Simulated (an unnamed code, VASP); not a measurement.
# Li: VASP beside the unnamed code, part 2 of 2

One calculation is typed for both programs; each brings its own data sets. How far apart do they land? Of the first pair: The structure shown is the start of the unnamed-code relaxation below; VASP solves that cell, so the two are compared at the walk's first step.

VASP 6.6.1 and the unnamed code.

So far. Step 3 (VASP: single point, PBE, start cell, pair 1): The run ends at a pressure of -0.27 GPa, with forces up to 0.0097 eV/Å.

## Step 6: VASP: single point, PBE, relaxed cell, pair 2 (continued)

Level of this step: PBE; plane waves and PAW (Li_sv) (VASP).

Numbers of over 12 decimals in the logs are rounded to 6 here.

OUTCAR, selected parts (step 6):

```text
  Total       -0.0704423     -0.0704423     -0.0692618      0.0000000      0.0000000      0.0000000
  in kB       -0.4074389     -0.4074389     -0.4006109      0.0000000      0.0000000      0.0000000
  external PRESSURE =      -0.4051629 kB  Pullay stress =       0.0000000 kB

 POSITION                                       TOTAL-FORCE (eV/Angst)
 -----------------------------------------------------------------------------------
      0.00000      0.00000      6.08600         0.000000      0.000000     -0.002803
      1.49995      1.49995      8.24500         0.000000      0.000000     -0.000000
      0.00000      0.00000     10.40400         0.000000      0.000000      0.002803
 -----------------------------------------------------------------------------------
    total drift:                                0.000000      0.000000     -0.000030

  FREE ENERGIE OF THE ION-ELECTRON SYSTEM (eV)
  ---------------------------------------------------
  free  energy   TOTEN  =        -5.1673201156 eV

  energy  without entropy=       -5.1583165007  energy(sigma->0) =       -5.16281831

[... 1 part as in an earlier step ...]

[... 2 further parts left out ...]
[key lines of the parts left out:]
E-fermi :  -2.3133
```

The run ends at a pressure of -0.04 GPa, with forces up to 0.0028 eV/Å.

## Step 7: Differences

The largest component of a force difference here is 3 meV/Å. Where the cell holds vacuum, a pressure given here is an average over it and none of the material.

## Step 8: unnamed code: relaxation, PBE

The two programs are compared at the cell with which this relaxation starts, whose forces are those of its first step.

The structure compared here is the start of the unnamed-code relaxation; VASP solves that cell, so the two are compared at the walk's first step.

File input.yaml:

```yaml
crystal:
  lattice:
    - [2.9998976899, 0.0, 0.0]
    - [0.0, 2.9998976899, 0.0]
    - [0.0, 0.0, 30.78001912]
  atoms:
    - { symbol: Li, position: [0.0, 0.0, 0.1977258086] }
    - { symbol: Li, position: [0.5, 0.5, 0.2678685795] }
    - { symbol: Li, position: [0.0, 0.0, 0.3380113505] }
  periodic: [true, true, false]
kpoints:
  mp_grid: { grid: [12, 12, 1] }
hamiltonian:
  xc: pbe
scf:
  occupations: { method: methfessel_paxton, width: 0.15 }
output:
  forces: true
  stress: true
  eigenvalues: true
  write_density: true
  write_potential: true
  elf: true
  volumetric_format: npy
relax:
  adjacent_minimum: "off"
  f_tol: 0.001
  max_steps: 60
  cell: { stress_2d_tol: 0.002 }
```

Command:

```console
> dft run input.yaml --threads 8 --pin off --max-ram 14336MiB --backend cpu --events-out ev --progress --plain --runs-dir out
```

The program printed:

```text
[...]
Crystal: 3 atoms, lattice volume = 291.904 Å³
Basis set: ecut = 420 eV, 5557 PW (Γ), exchange–correlation on 48×48×450 points (8 copies of the dense FFT grid, shifted against one another)
Bands: 9, of which v1, the nominal top of the filled ones, is band 5 counted from 1 (4 counted from 0)
Symmetry: 16 space group operations
[...]
P = ½ c Tr σ = 0.0003 N/m
--- Band table (eV; the first three rows and the last of 28) ---
[...]
--- Relaxed structure (6 steps of the walk, 6 accepted, 1 SCFs on fresh bases) ---
[...]
cell:  # Å, volume = 287.0692 Å³
    - [2.974951, 0, 0.0]
    - [0, 2.974951, 0.0]
    - [0.0, 0.0, 32.435983]
  atoms:
    - { symbol: Li, position: [0, 0, 0.186451] }
    - { symbol: Li, position: [0.5, 0.5, 0.254193] }
    - { symbol: Li, position: [0, 0, 0.321935] }
[key lines of the parts left out:]
SCF converged after 8 iterations
Free energy (F): -613.513839 eV
Fermi energy:    -3.264908 eV
```

The job ended after 4.7 s (8 threads of Intel Xeon Platinum 8488C (Sapphire Rapids), shared host; peak memory 0.71 GiB).

## Step 9: VASP: single point, PBE, start cell, pair 3

The same cell, functional, mesh and smearing now go to VASP, with its own data sets.

File INCAR:

```
SYSTEM = Li
PREC = Accurate
ENCUT = 650
EDIFF = 1E-06
NELM = 120
ISMEAR = 1
SIGMA = 0.15
LREAL = .FALSE.
ALGO = Normal
GGA = PE
NBANDS = 10
LORBIT = 11
LWAVE = .FALSE.
LCHARG = .FALSE.
ISIF = 2
LDIPOL = .TRUE.
IDIPOL = 3
DIPOL = 0.5 0.5 0.254
LVHAR = .TRUE.
LASPH = .TRUE.
GGA_COMPAT = .FALSE.
NELMDL = -8
KPAR = 2
```

File POSCAR:

```
Li
1.0
    2.9998980000      0.0000000000      0.0000000000
    0.0000000000      2.9998980000      0.0000000000
    0.0000000000      0.0000000000     32.4359830000
Li
3
Direct
    0.0000000000      0.0000000000      0.1876312489
    0.5000000000      0.5000000000      0.2541930053
    0.0000000000      0.0000000000      0.3207547618
```

File KPOINTS:

```
Automatic mesh
0
Gamma
12 12 1
0 0 0
```

PAW data sets: Li_sv (PBE family, release 64).

Command:

```console
> mpirun -np 2 vasp_std
```

The program printed:

```text
[... set-up lines as in an earlier step ...]
 entering main loop
       N       E                     dE             d eps       ncg     rms          rms(c)
DAV:   1     0.256364367340E+02    0.25636E+02   -0.51114E+03   576   0.703E+02
DAV:   2     0.263230761788E+01   -0.23004E+02   -0.21875E+02   856   0.129E+02
DAV:   3    -0.480977491597E+01   -0.74421E+01   -0.73683E+01  1086   0.522E+01
DAV:   4    -0.585578135168E+01   -0.10460E+01   -0.10438E+01   868   0.285E+01
[...]
DAV:  22    -0.516674674312E+01   -0.26011E-05   -0.26287E-07   652   0.840E-04    0.198E-04
DAV:  23    -0.516674915150E+01   -0.24084E-05   -0.64459E-08   574   0.672E-04    0.153E-04
DAV:  24    -0.516674939879E+01   -0.24729E-06   -0.71218E-09   574   0.223E-04
   1 F= -.51667494E+01 E0= -.51664192E+01  d E =-.990589E-03
```

From OUTCAR (step 9):

```text
  Total       -0.1255928     -0.1255928      0.0016934      0.0000000      0.0000000      0.0000000
  in kB       -0.6893431     -0.6893431      0.0092948      0.0000000      0.0000000      0.0000000
  external PRESSURE =      -0.4564638 kB  Pullay stress =       0.0000000 kB

 POSITION                                       TOTAL-FORCE (eV/Angst)
 -----------------------------------------------------------------------------------
      0.00000      0.00000      6.08600        -0.000000     -0.000000     -0.019407
      1.49995      1.49995      8.24500         0.000000      0.000000      0.000000
      0.00000      0.00000     10.40400         0.000000     -0.000000      0.019407
 -----------------------------------------------------------------------------------
    total drift:                                0.000000      0.000000     -0.000028

  FREE ENERGIE OF THE ION-ELECTRON SYSTEM (eV)
  ---------------------------------------------------
  free  energy   TOTEN  =        -5.1667493988 eV

  energy  without entropy=       -5.1657588094  energy(sigma->0) =       -5.16641920

[... 3 further parts left out ...]
[key lines of the parts left out:]
E-fermi :  -2.3331
```

The run ends at a pressure of -0.05 GPa, with forces up to 0.019 eV/Å.

## Step 10: Differences

The largest component of a force difference here is 2 meV/Å. Where the cell holds vacuum, a pressure given here is an average over it and none of the material.

## Step 11: Summary of results

```json
{
  "r.m.s. force difference (single point, PBE, start cell, pair 1)": "1.4 meV/Å",
  "r.m.s. force difference (single point, PBE, relaxed cell, pair 2)": "1.2 meV/Å",
  "r.m.s. force difference (single point, PBE, start cell, pair 3)": "1.1 meV/Å"
}
```

The r.m.s. force difference is 1.4 meV/Å (single point, PBE, start cell, pair 1), within the 12 meV/Å picked in this series as the mark of a large difference. 1 further pair of this series is not shown here. How closely two codes agree says nothing of how well the functional describes the real material.

[Lines on the potential files, build, host, timing and source positions are cut from VASP's logs without a mark.]

[Logs are printed without paths, hosts, clocks, repeated set-up lines and the standing remarks that a program may print on its own settings, such as how far it seeks lower states.]

[Hosts, paths, dates, database ids (printed as entryN), source tags and the programs' standing remarks are cut or masked in the printed files.]

[VASP runs that did not converge can be left out without a line of their own.]
